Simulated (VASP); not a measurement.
Method: LDA (Ceperley-Alder, Perdew-Zunger), VASP's LDA PAW potentials (set 64) (plane waves; VASP).

Input for VASP

POSCAR:
```
Rb2O2
1
   -2.0778150000     2.9591920000     3.4992950000
    2.0778150000    -2.9591920000     3.4992950000
    2.0778150000     2.9591920000    -3.4992950000
Rb O
2 2
Direct
  0.7500000000   0.7500000000   0.0000000000
  0.2500000000   0.2500000000   0.0000000000
  0.6250000000   0.0000000000   0.6250000000
  0.3750000000   0.0000000000   0.3750000000
```

### KPOINTS
```
Automatic mesh
0
G
 5 5 5
```

INCAR:
```
SYSTEM = Rb2O2
PREC = Accurate
ENCUT = 400
EDIFF = 1E-6
NELM = 100
ALGO = Normal
LREAL = .FALSE.
LASPH = .TRUE.
ISMEAR = 0
SIGMA = 0.2
LMAXMIX = 4
LWAVE = .FALSE.
LCHARG = .FALSE.
ISIF = 2
```

POTCAR, in this order: Rb_sv O (LDA.64 set). Program: vasp_std.

At this cut-off the stress carries a Pulay error, which pulls relaxed volumes low.

Problem. Predict the energy per atom (σ→0), pressure, band gap (on the k-mesh).

Solution. 
- energy per atom (σ→0) = -4.482 eV/atom
- band gap (on the k-mesh) = 1.69 eV
- pressure = -44.8 kbar

File OSZICAR:
```
...
DAV:   9    -0.179281367595E+02    0.89471E-03   -0.38951E-02  1350   0.996E-01    0.282E-01
DAV:  10    -0.179288193289E+02   -0.68257E-03   -0.13631E-02  1211   0.646E-01    0.148E-01
DAV:  11    -0.179285375442E+02    0.28178E-03   -0.50509E-03  1194   0.365E-01    0.532E-02
DAV:  12    -0.179285180554E+02    0.19489E-04   -0.58307E-04  1307   0.131E-01    0.157E-02
DAV:  13    -0.179285261448E+02   -0.80894E-05   -0.22244E-05  1171   0.296E-02    0.820E-03
DAV:  14    -0.179285268064E+02   -0.66168E-06   -0.14615E-05  1381   0.191E-02    0.430E-03
DAV:  15    -0.179285264253E+02    0.38113E-06   -0.22513E-06   983   0.820E-03
   1 F= -.17928526E+02 E0= -.17928526E+02  d E =-.661960E-10
```

The structure comes from a measured Rb2O2 entry of the Crystallography Open Database, whose conditions weren't checked. The cell was rescaled from the measured one and not relaxed at this level, so the pressure is not that at the measured volume.
